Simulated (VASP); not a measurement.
Input:

```
CoAs
1.0
    3.45278     0.00000     0.00000
    0.00000     5.20994     0.00000
    0.00000     0.00000     5.84966
Co As
4 4
Direct
  0.25000   0.99847   0.79508
  0.75000   0.00153   0.20492
  0.75000   0.50153   0.29508
  0.25000   0.49847   0.70492
  0.25000   0.20340   0.41392
  0.75000   0.79660   0.58608
  0.75000   0.29660   0.91392
  0.25000   0.70340   0.08608
```
The run started spin-polarised.

The numbers are results of r2SCAN meta-GGA, VASP's PBE PAW potentials (set 64) (plane waves; VASP), not measurements. Numerical set-up: 400 eV cut-off, 10×7×6 Γ-centred mesh, tetrahedra with Blöchl corrections, potentials Co As.

The cores are frozen, which limits the accuracy of field gradients.

### Question
Give the principal components of the electric field gradient (V/Å², ordered |Vzz| ≥ |Vxx| ≥ |Vyy|) and the asymmetry η at each nucleus.

### Answer

```json
[
 {"atom": "Co1", "Vxx": "-2.1", "Vyy": "-0.9", "Vzz": "3.0", "η": "0.39"},
 {"atom": "Co2", "Vxx": "-2.1", "Vyy": "-0.9", "Vzz": "3.0", "η": "0.39"},
 {"atom": "Co3", "Vxx": "-2.1", "Vyy": "-0.9", "Vzz": "3.0", "η": "0.39"},
 {"atom": "Co4", "Vxx": "-2.1", "Vyy": "-0.9", "Vzz": "3.0", "η": "0.39"},
 {"atom": "As5", "Vxx": "-88.0", "Vyy": "-14.1", "Vzz": "102.1", "η": "0.72"},
 {"atom": "As6", "Vxx": "-88.0", "Vyy": "-14.1", "Vzz": "102.1", "η": "0.72"},
 {"atom": "As7", "Vxx": "-88.0", "Vyy": "-14.1", "Vzz": "102.1", "η": "0.72"},
 {"atom": "As8", "Vxx": "-88.0", "Vyy": "-14.1", "Vzz": "102.1", "η": "0.72"}
]
```

The compound is CoAs in the sg62 structure. It was relaxed first.
